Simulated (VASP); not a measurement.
VASP runs on PbSe (space group Fm-3m) share one base input (LDA (Ceperley-Alder, Perdew-Zunger), plane waves, VASP's LDA PAW potentials (set 64)) and change the settings named in each case.

**INCAR**
```
ENCUT  =  300   ! plane-wave cut-off (eV)
NELM  =  100
ISMEAR  =  0   ! Gaussian
SIGMA  =  0.05
EDIFF  =  1E-6   ! SCF stop (eV)
LASPH  =  .True.
LMAXMIX  =  4
SYSTEM  =  PbSe
PREC  =  Accurate
LREAL  =  .False.   ! projection in real space or not
ISIF  =  2   ! forces and stress, cell fixed
LWAVE  =  .False.
ALGO  =  Normal   ! blocked Davidson
LCHARG  =  .False.
```

**POSCAR**
```
PbSe
1
    0.0000000000     3.1381150000     3.1381150000
    3.1381150000     0.0000000000     3.1381150000
    3.1381150000     3.1381150000     0.0000000000
Pb Se
1 1
Direct
  0.0000000000   0.0000000000   0.0000000000
  0.5000000000   0.5000000000   0.5000000000
```

KPOINTS:
```
Automatic
0
gamma
9 9 9
```

POTCAR, in this order: Pb_d Se (LDA.64 set). Program: vasp_std.

```tsv
change	E(σ→0) (eV/atom)	pressure (GPa)
base run	-4.6709	-5.40
KPOINTS 12×12×12 Γ-centred mesh	-4.6705	-5.39
NBANDS = 14	-4.6709	-5.40
IVDW = 13, LMIXTAU = .TRUE., METAGGA = R2SCAN, POTCAR Pb_d Se (PBE.64 set) (refused)	-	-
GGA = 91, POTCAR Pb_d Se (PBE.64 set)	-4.1271	-1.65
ISYM = 0	-4.6709	-5.40
```
 Energies of different potentials or functionals have different zeros.  Unless said otherwise, spin-orbit coupling is left out, though it shifts the bands of the heavy elements here. At 300 eV the pressure can carry a Pulay error.

Left out are runs that ran out of time, are held back, or changed the cell or the kind of run, fixed moments of cells without a moment, rows past the twelfth, gaps on odd meshes, pressures of charged cells and columns that move by less than the noise.

The structure comes from a computed database's PbSe entry; how it stands against other phases isn't given here. The cell was not relaxed at this level, its lattice was scaled by up to 2.5 %.
